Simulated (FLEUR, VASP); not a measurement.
The input files of a VASP run:

File KPOINTS:
```
Regular mesh
0
G
  8 8 4
```

POSCAR:
```
Ga2Cu
5.803340
  0.4823842822   0.0000000000   0.0000000000
  0.0000000000   0.4823842822   0.0000000000
  0.0000000000   0.0000000000   1.0000000000
Ga Cu
2 1
Cart
  0.2411921411   0.2411921411   0.2843200000
  0.2411921411   0.2411921411   0.7156800000
  0.0000000000   0.0000000000   0.0000000000
```

**INCAR**
```
ALGO = Normal
EDIFF = 1E-6
ENCUT = 300
GGA_COMPAT = .FALSE.
ISIF = 2
ISMEAR = 0
LASPH = .TRUE.
LCHARG = .FALSE.
LMAXMIX = 4
LNONCOLLINEAR = .TRUE.
LORBIT = 11
LREAL = .FALSE.
LSORBIT = .TRUE.
LWAVE = .FALSE.
MAGMOM = 9*0.0
NELM = 100
PREC = Accurate
SIGMA = 0.136
SYSTEM = Ga2Cu
```

POTCAR, in this order: Ga_d Cu (LDA.64 set). Program: vasp_ncl.

**Question.** Write an input for FLEUR that does the same calculation.

**Answer.** One input that does it (LDA (Perdew-Zunger), all-electron FLAPW (FLEUR), scalar-relativistic valence with spin-orbit coupling in second variation):
```
<?xml version="1.0" encoding="UTF-8" standalone="no"?>
<fleurInput fleurInputVersion="0.39">
   <comment>
      scf Ga2Cu                                                                                           
   </comment>
   <calculationSetup>
      <cutoffs Kmax="4.3" Gmax="17.2" GmaxXC="17.2" numbands="0"/>
      <scfLoop itmax="80" minDistance="0.00001" maxIterBroyd="40" imix="Anderson" alpha="0.05" precondParam="0.0" spinf="2.0"/>
      <coreElectrons ctail="T" frcor="F" kcrel="0" coretail_lmax="0"/>
      <xcFunctional name="pz" relativisticCorrections="F"/>
      <magnetism jspins="1"/>
      <soc l_soc="T" theta="0.0" phi="0.0" spav="F"/>
      <expertModes spex="0" secvar="F"/>
      <geometryOptimization l_f="F" forcealpha="1.0" forcemix="BFGS" epsdisp="0.00001" epsforce="0.00001"/>
      <ldaU l_linMix="F" mixParam="0.05" spinf="1.0"/>
   </calculationSetup>
   <cell>
      <bzIntegration valenceElectrons="37.0" mode="gauss" fermiSmearingEnergy="0.00499791">
         <kPointListSelection listName="default-1"/>
         <!-- k-points included here -->
         <xi:include xmlns:xi="http://www.w3.org/2001/XInclude" href="kpts.xml"> </xi:include>
      </bzIntegration>
      <!-- symmetry operations included here -->
      <xi:include xmlns:xi="http://www.w3.org/2001/XInclude" href="sym.xml"> </xi:include>
      <bulkLattice scale="1.0">
         <bravaisMatrix>
            <row-1>    5.2901749022502242     0.0000000000000000     0.0000000000000000</row-1>
            <row-2>    0.0000000000000000     5.2901749022502242     0.0000000000000000</row-2>
            <row-3>    0.0000000000000000     0.0000000000000000    10.9667232079361643</row-3>
         </bravaisMatrix>
      </bulkLattice>
   </cell>
   <atomSpecies>
      <species name="Gallium (Ga)" element="Ga" atomicNumber="31">
         <mtSphere radius="2.21" gridPoints="763" logIncrement="0.016"/>
         <atomicCutoffs lmax="8" lnonsphr="6"/>
         <electronConfig flipSpins="F">
            <coreConfig>(1s1/2) (2s1/2) (2p1/2) (2p3/2) (3s1/2) (3p1/2) (3p3/2)</coreConfig>
            <valenceConfig>(4s1/2) (3d3/2) (3d5/2) (4p1/2) (4p3/2)</valenceConfig>
            <stateOccupation state="(4p1/2)" spinUp="0.1666666666667" spinDown="0.1666666666667"/>
            <stateOccupation state="(4p3/2)" spinUp="0.3333333333333" spinDown="0.3333333333333"/>
         </electronConfig>
         <energyParameters s="4" p="4" d="3" f="4"/>
         <lo type="HELO" l="2" n="4" eDeriv="0"/>
      </species>
      <species name="Copper (Cu)" element="Cu" atomicNumber="29">
         <mtSphere radius="2.34" gridPoints="807" logIncrement="0.015"/>
         <atomicCutoffs lmax="10" lnonsphr="8"/>
         <electronConfig flipSpins="F">
            <coreConfig>(1s1/2) (2s1/2) (2p1/2) (2p3/2) (3s1/2) (3p1/2) (3p3/2)</coreConfig>
            <valenceConfig>(4s1/2) (3d3/2) (3d5/2)</valenceConfig>
            <stateOccupation state="(4s1/2)" spinUp="0.5" spinDown="0.5"/>
         </electronConfig>
         <energyParameters s="4" p="4" d="3" f="4"/>
         <lo type="HELO" l="2" n="4" eDeriv="0"/>
      </species>
   </atomSpecies>
   <atomGroups>
      <atomGroup species="Gallium (Ga)">
         <relPos label="                   1">1.000/2.000 1.000/2.000 .2843200000</relPos>
         <relPos label="                   2">1.000/2.000 1.000/2.000 -.2843200000</relPos>
         <force calculate="T" relaxXYZ="TTT"/>
      </atomGroup>
      <atomGroup species="Copper (Cu)">
         <relPos label="                   3">.0000000000 .0000000000 .0000000000</relPos>
         <force calculate="T" relaxXYZ="TTT"/>
      </atomGroup>
   </atomGroups>
   <output dos="F" band="F" slice="F">
      <checks vchk="F" cdinf="F"/>
      <bandDOS minEnergy="-.5*Htr" maxEnergy="0.5*Htr" sigma="0.015" storeEVData="T"/>
      <vacuumDOS vacdos="F" integ="F" star="F" nstars="0" locx1="0.0" locy1="0.0" locx2="0.0" locy2="0.0" nstm="0" tworkf="0.0"/>
      <unfoldingBand unfoldBand="F" supercellX="1" supercellY="1" supercellZ="1"/>
      <plotting iplot="0" polar="F">
         <plot TwoD="T" vec1="  1.0  0.0  0.0" vec2="  0.0  1.0  0.0" vec3="  0.0  0.0  1.0" zero="  0.0  0.0  0.0" file="plot"/>
      </plotting>
      <chargeDensitySlicing numkpt="0" minEigenval="0.0" maxEigenval="0.0" nnne="0" pallst="F"/>
      <specialOutput eonly="F"/>
      <magneticCircularDichroism mcd="F" energyLo="-10.0" energyUp="0.0"/>
   </output>
  <!-- We include the file relax.xml here to enable relaxations (see documentation) -->
  <xi:include xmlns:xi="http://www.w3.org/2001/XInclude" href="relax.xml"> <xi:fallback/> </xi:include>
</fleurInput>

<!--
Command line when calling inpgen (only for documentation purposes):
inpgen -f inp.txt

Initial (original) inpgen input (only for documentation purposes):
scf Ga2Cu
&input film=f /
2.7994400000 0.0000000000 0.0000000000
0.0000000000 2.7994400000 0.0000000000
0.0000000000 0.0000000000 5.8033400000
1.8897261246
1.0 1.0 1.0

3
31 0.5000000000 0.5000000000 0.2843200000
31 0.5000000000 0.5000000000 0.7156800000
29 0.0000000000 0.0000000000 0.0000000000

&comp jspins=1 /
&exco xctyp='pz' /
&kpt div1=8 div2=8 div3=4 gamma=t /
&soc 0.0 0.0 /
&end /
-->
```
Both are inputs of real runs that ended normally. What can't carry over is the choice of potentials or basis and its cut-off, and each code's defaults.

VASP also gives the stress here, which the FLEUR input doesn't ask for.

VASP's LDA is the Perdew-Zunger fit; the other code's may be Perdew-Wang, which differs slightly.

The structure comes from a computed database's Ga2Cu entry (P4/mmm); how it stands against other phases isn't given here. The cell was not relaxed at this level, and it may have been scaled.
